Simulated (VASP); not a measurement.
All values below come from PBEsol GGA, VASP's PBE PAW potentials (set 64) (plane waves; VASP).

VASP ran on this input.

**POSCAR**
```
HgTe
1.0
  0.0000000000   2.9316293231   2.9316293231
  2.9316293231   0.0000000000   2.9316293231
  2.9316293231   2.9316293231   0.0000000000
Hg Te
1 1
Cart
  0.0000000000   0.0000000000   0.0000000000
  1.4658146616   1.4658146616   1.4658146616
```

File KPOINTS:
```
Regular mesh
0
gamma
 11 11 11
0 0 0
```

### INCAR
```
# general
SYSTEM   =  HgTe
PREC     =  Accurate
ENCUT    =  500   # plane-wave cut-off (eV)
LREAL    =  .False.
LASPH    =  .True.

# electronic loop
EDIFF    =  1E-6
NELM     =  100   # most electronic steps
ALGO     =  Normal   # blocked Davidson
LMAXMIX  =  6

# smearing
ISMEAR   =  1   # Methfessel-Paxton
SIGMA    =  0.1   # width (eV)

# functional
GGA      =  PS

# ions
IBRION   =  2   # conjugate gradients
NSW      =  40   # most ionic steps
ISIF     =  3   # ions, shape and volume
EDIFFG   =  -0.02
PSTRESS  =  450   # kbar

# output
LWAVE    =  .False.
LCHARG   =  .False.
```

POTCAR, in this order: Hg Te (PBE.64 set). Program: vasp_std.

Output of the run:

### OSZICAR
```
       N       E                     dE             d eps       ncg     rms          rms(c)
DAV:   1     0.110874053627E+03    0.11087E+03   -0.85511E+03  1472   0.121E+03
DAV:   2     0.314200758208E+00   -0.11056E+03   -0.10499E+03  1566   0.278E+02
DAV:   3    -0.339864762910E+01   -0.37128E+01   -0.36990E+01  1786   0.536E+01
DAV:   4    -0.343047989497E+01   -0.31832E-01   -0.31828E-01  1855   0.465E+00
DAV:   5    -0.343080837969E+01   -0.32848E-03   -0.32848E-03  1751   0.375E-01    0.152E+01
DAV:   6    -0.312793818916E+01    0.30287E+00   -0.67575E-01  1711   0.137E+01    0.108E+01
DAV:   7    -0.309998737048E+01    0.27951E-01   -0.20413E-01  1649   0.408E+00    0.263E+00
DAV:   8    -0.309603720443E+01    0.39502E-02   -0.27633E-02  1536   0.248E+00    0.100E+00
DAV:   9    -0.309577753369E+01    0.25967E-03   -0.16208E-03  1636   0.407E-01    0.289E-01
DAV:  10    -0.309576858526E+01    0.89484E-05   -0.12835E-04  1714   0.111E-01    0.612E-02
DAV:  11    -0.309577227345E+01   -0.36882E-05   -0.22923E-05  1740   0.566E-02    0.297E-02
DAV:  12    -0.309577109890E+01    0.11745E-05   -0.37533E-06  1593   0.257E-02    0.490E-03
DAV:  13    -0.309577120589E+01   -0.10699E-06   -0.65851E-07   998   0.561E-03
   1 F= 0.11057574E+02 E0= 0.11057584E+02  d E =0.110576E+02
       N       E                     dE             d eps       ncg     rms          rms(c)
DAV:   1    -0.187621946151E+02   -0.15666E+02   -0.36281E+02  1686   0.257E+02    0.620E+01
DAV:   2     0.274097850848E+01    0.21503E+02   -0.72032E+01  1586   0.120E+02    0.166E+01
DAV:   3     0.384109246811E+01    0.11001E+01   -0.33385E+00  1526   0.186E+01    0.547E+00
DAV:   4     0.426561694886E+01    0.42452E+00   -0.54466E-01  1546   0.499E+00    0.371E+00
DAV:   5     0.429564969011E+01    0.30033E-01   -0.67616E-02  1786   0.211E+00    0.171E+00
DAV:   6     0.429399871384E+01   -0.16510E-02   -0.93559E-03  1721   0.844E-01    0.208E-01
DAV:   7     0.429388385256E+01   -0.11486E-03   -0.45557E-04  1611   0.174E-01    0.106E-01
DAV:   8     0.429388373524E+01   -0.11731E-06   -0.16867E-05  1756   0.376E-02    0.455E-02
DAV:   9     0.429387652247E+01   -0.72128E-05   -0.49472E-06  1671   0.261E-02    0.795E-03
DAV:  10     0.429387615872E+01   -0.36376E-06   -0.88455E-07   813   0.110E-02
   2 F= 0.14161614E+02 E0= 0.14161674E+02  d E =0.310404E+01
       N       E                     dE             d eps       ncg     rms          rms(c)
DAV:   1    -0.139034387058E+02   -0.18197E+02   -0.24597E+02  1561   0.224E+02    0.552E+01
DAV:   2    -0.421782645131E+01    0.96856E+01   -0.26090E+01  1531   0.836E+01    0.271E+01
DAV:   3    -0.301817952459E+01    0.11996E+01   -0.17456E+00  1611   0.168E+01    0.237E+01
DAV:   4    -0.239897372498E+01    0.61921E+00   -0.67725E-01  1496   0.833E+00    0.726E+00
DAV:   5    -0.237080164219E+01    0.28172E-01   -0.62925E-02  1656   0.234E+00    0.146E+00
DAV:   6    -0.237037174203E+01    0.42990E-03   -0.48202E-03  1544   0.797E-01    0.412E-01
DAV:   7    -0.237059613133E+01   -0.22439E-03   -0.99568E-04  1766   0.383E-01    0.142E-01
DAV:   8    -0.237061655556E+01   -0.20424E-04   -0.38631E-05  1711   0.860E-02    0.730E-02
DAV:   9    -0.237063431381E+01   -0.17758E-04   -0.19347E-05  1591   0.437E-02    0.147E-02
DAV:  10    -0.237063437757E+01   -0.63756E-07   -0.13546E-06  1298   0.138E-02
   3 F= 0.10880425E+02 E0= 0.10880425E+02  d E =-.177149E+00
       N       E                     dE             d eps       ncg     rms          rms(c)
DAV:   1    -0.229400961797E+01    0.76625E-01   -0.12628E-01  1646   0.498E+00    0.572E-01
DAV:   2    -0.228795557672E+01    0.60540E-02   -0.14631E-02  1671   0.217E+00    0.268E-01
DAV:   3    -0.228738280999E+01    0.57277E-03   -0.15256E-03  1546   0.461E-01    0.232E-01
DAV:   4    -0.228728560370E+01    0.97206E-04   -0.26523E-04  1616   0.179E-01    0.272E-02
DAV:   5    -0.228727714415E+01    0.84595E-05   -0.40254E-05  1636   0.103E-01    0.213E-02
DAV:   6    -0.228727773274E+01   -0.58859E-06   -0.60349E-06  1511   0.256E-02
   4 F= 0.10877908E+02 E0= 0.10877905E+02  d E =-.179666E+00
       N       E                     dE             d eps       ncg     rms          rms(c)
DAV:   1    -0.225099275351E+01    0.36284E-01   -0.24450E-02  1651   0.219E+00    0.255E-01
DAV:   2    -0.224980986245E+01    0.11829E-02   -0.28464E-03  1676   0.959E-01    0.120E-01
DAV:   3    -0.224969870954E+01    0.11115E-03   -0.29741E-04  1546   0.205E-01    0.103E-01
DAV:   4    -0.224968135196E+01    0.17358E-04   -0.52096E-05  1611   0.787E-02    0.123E-02
DAV:   5    -0.224968003321E+01    0.13188E-05   -0.79056E-06  1576   0.458E-02    0.931E-03
DAV:   6    -0.224968024172E+01   -0.20851E-06   -0.11382E-06   758   0.114E-02
   5 F= 0.10877692E+02 E0= 0.10877687E+02  d E =-.179882E+00
```

File OUTCAR:
```
------------------------ aborting loop because EDIFF is reached ----------------------------------------
  FORCE on cell =-STRESS in cart. coord.  units (eV):
  Direction    XX          YY          ZZ          XY          YZ          ZX
  --------------------------------------------------------------------------------------
  Total       13.1428470     13.1428470     13.1428470      0.0000000      0.0000000      0.0000000
  in kB      450.5304823    450.5304823    450.5304823      0.0000000      0.0000000      0.0000000
  external PRESSURE =       0.5304823 kB  Pullay stress =     450.0000000 kB
  volume of cell :       46.74
      direct lattice vectors                 reciprocal lattice vectors
    -0.000000000  2.859007443  2.859007443    -0.174885869  0.174885869  0.174885869
     2.859007443 -0.000000000  2.859007443     0.174885869 -0.174885869  0.174885869
     2.859007443  2.859007443 -0.000000000     0.174885869  0.174885869 -0.174885869
 POSITION                                       TOTAL-FORCE (eV/Angst)
 -----------------------------------------------------------------------------------
      0.00000      0.00000      0.00000         0.000000      0.000000      0.000000
      1.42950      1.42950      1.42950        -0.000000     -0.000000     -0.000000
 -----------------------------------------------------------------------------------
    total drift:                                0.000000      0.000000      0.000000
  FREE ENERGIE OF THE ION-ELECTRON SYSTEM (eV)
  ---------------------------------------------------
  free  energy   TOTEN  =        -2.2496802417 eV

  energy  without entropy=       -2.2496924955  energy(sigma->0) =       -2.24968433
  enthalpy is  TOTEN    =        10.8776915376 eV   P V=       13.1273717793

 reached required accuracy - stopping structural energy minimisation
```
(Selected blocks of OUTCAR.)

**CONTCAR**
```
HgTe
   1.00000000000000
    -0.0000000000000000    2.8590074431185797    2.8590074431185797
     2.8590074431185797   -0.0000000000000000    2.8590074431185797
     2.8590074431185797    2.8590074431185797   -0.0000000000000000
  Hg              Te
     1     1
Direct
     0.0000000000000000    0.0000000000000000    0.0000000000000000
     0.2500000000000000    0.2500000000000000    0.2500000000000000
```

Energy and stress use the plane-wave basis of the starting cell.

The compound is HgTe in the zinc blende structure. This run relaxes it under an external pressure of 45 GPa, where this structure is hypothetical: real HgTe turns to denser phases at far lower pressures. Symmetry was kept, so distortions that lower it aren't found.
